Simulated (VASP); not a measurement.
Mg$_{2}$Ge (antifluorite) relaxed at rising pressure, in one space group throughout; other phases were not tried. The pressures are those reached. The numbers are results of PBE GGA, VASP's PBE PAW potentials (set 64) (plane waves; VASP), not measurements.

```
P (GPa)  V (Å³/atom)  k-mesh
-------  -----------  ------
0.10          21.917   6×6×6
4.96          20.222   6×6×6
10.05         18.979   9×9×9
19.93         17.278   9×9×9
29.95         16.074   9×9×9
```

A change of mesh leaves a small step in the series.

Q: Fit an equation of state and predict the volume at 45.03 GPa.

A: Least squares on the third-order Birch-Murnaghan form, P = (3B0/2)(y⁷ − y⁵)[1 + (3/4)(B′ − 4)(y² − 1)] with y = (V0/V)^(1/3), gives V0 = 21.953 Å³/atom, B0 = 52 GPa and B′ = 4.0, and so 14.776 Å³/atom. The run gave 14.785 Å³/atom, +0.1 % from the fit.

Pressures at which the relaxation failed are left out.

The compound is Mg2Ge in the antifluorite structure.
